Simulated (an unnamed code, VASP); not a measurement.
## One calculation of YB, two programs

```xyz
2
Lattice="0.0000 2.5676 2.5676 2.5676 0.0000 2.5676 2.5676 2.5676 0.0000" Properties=species:S:1:pos:R:3 pbc="T T T"
B     0.0000    0.0000    0.0000
Y     2.5676    2.5676    2.5676
```

The cell was built by a generator and needn't be a form met in nature.

Alike in both runs: task single point; functional PBE; k mesh 11 × 11 × 11; occupations fermi-dirac, width 0.0253 eV; no spin polarisation.

|  | VASP | unnamed code |
| --- | --- | --- |
| version | VASP 6.6.1 | unnamed code |
| potentials or method | VASP PAW PBE potentials, release 64 (B, Y_sv) | PAW plane waves |
| plane-wave cutoff (eV) | 520 | 420 |
| valence electrons in the cell | 14 | 14 |

```csv
,VASP,unnamed code,unnamed code less VASP
pressure (GPa),13.5,13.6,+0.17
```
